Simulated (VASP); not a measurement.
Level of theory: PBEsol GGA, VASP's PBE PAW potentials (set 64) (plane waves; VASP).

A VASP calculation is set up with these files.

File POSCAR:
```
GaSe
1
    1.8472720000     1.0665230000     8.5210310000
   -1.8472720000     1.0665230000     8.5210310000
    0.0000000000    -2.1330470000     8.5210310000
Ga Se
2 2
Direct
  0.9531900000   0.9531900000   0.9531900000
  0.0464630000   0.0464630000   0.0464630000
  0.2423330000   0.2423330000   0.2423330000
  0.4240270000   0.4240270000   0.4240270000
```

### INCAR
```
SYSTEM = GaSe
PREC = Accurate; ENCUT = 300; LREAL = F
LASPH = T
EDIFF = 1E-6; NELM = 100; ALGO = Normal
LMAXMIX = 4
ISMEAR = 0; SIGMA = 0.01
GGA = PS
ISIF = 2
LWAVE = F; LCHARG = F
```

KPOINTS:
```
K-points
0
gamma
6 6 6
```

POTCAR, in this order: Ga_d Se (PBE.64 set). Program: vasp_std.

The run wrote:

### OSZICAR
```
       N       E                     dE             d eps       ncg     rms          rms(c)
DAV:   1     0.226367247550E+03    0.22637E+03   -0.13926E+04  1480   0.165E+03
DAV:   2     0.850508543690E+01   -0.21786E+03   -0.21417E+03  1647   0.379E+02
DAV:   3    -0.161932177922E+02   -0.24698E+02   -0.24576E+02  1836   0.116E+02
DAV:   4    -0.168619075035E+02   -0.66869E+00   -0.66821E+00  1837   0.212E+01
DAV:   5    -0.168733752639E+02   -0.11468E-01   -0.11455E-01  1859   0.231E+00    0.563E+00
DAV:   6    -0.166093533344E+02    0.26402E+00   -0.42323E-01  2160   0.137E+01    0.340E+00
DAV:   7    -0.165385459912E+02    0.70807E-01   -0.30475E-01  1729   0.447E+00    0.541E-01
DAV:   8    -0.165403981901E+02   -0.18522E-02   -0.42168E-02  1732   0.264E+00    0.344E-01
DAV:   9    -0.165408548916E+02   -0.45670E-03   -0.32283E-03  1758   0.618E-01    0.753E-02
DAV:  10    -0.165409086430E+02   -0.53751E-04   -0.92690E-04  1959   0.200E-01    0.309E-02
DAV:  11    -0.165409992020E+02   -0.90559E-04   -0.19262E-04  1704   0.916E-02    0.185E-02
DAV:  12    -0.165410155586E+02   -0.16357E-04   -0.18914E-05  1773   0.812E-02    0.138E-02
DAV:  13    -0.165410211502E+02   -0.55916E-05   -0.84526E-06  1462   0.707E-02    0.291E-03
DAV:  14    -0.165410215602E+02   -0.40996E-06   -0.11131E-06  1379   0.246E-02
   1 F= -.16541022E+02 E0= -.16541022E+02  d E =-.136283E-13
```

**OUTCAR**
```
------------------------ aborting loop because EDIFF is reached ----------------------------------------
  FORCE on cell =-STRESS in cart. coord.  units (eV):
  Direction    XX          YY          ZZ          XY          YZ          ZX
  --------------------------------------------------------------------------------------
  Total        2.1153652      2.1153666      2.1075543     -0.0000000     -0.0000001      0.0000000
  in kB       33.6473859     33.6474078     33.5231444     -0.0000000     -0.0000013      0.0000000
  external PRESSURE =      33.6059794 kB  Pullay stress =       0.0000000 kB
  volume of cell :      100.73
      direct lattice vectors                 reciprocal lattice vectors
     1.847272000  1.066523000  8.521031000     0.270669398  0.156270999  0.039118903
    -1.847272000  1.066523000  8.521031000    -0.270669398  0.156270999  0.039118903
     0.000000000 -2.133047000  8.521031000     0.000000000 -0.312541998  0.039118885
  FREE ENERGIE OF THE ION-ELECTRON SYSTEM (eV)
  ---------------------------------------------------
  free  energy   TOTEN  =       -16.5410215602 eV

  energy  without entropy=      -16.5410215602  energy(sigma->0) =      -16.54102156
```
(Selected blocks of OUTCAR.)

At this cut-off the stress carries a Pulay error, which pulls relaxed volumes low.

The structure comes from a computed database's GaSe entry; how it stands against other phases isn't given here. The cell was not relaxed at this level.
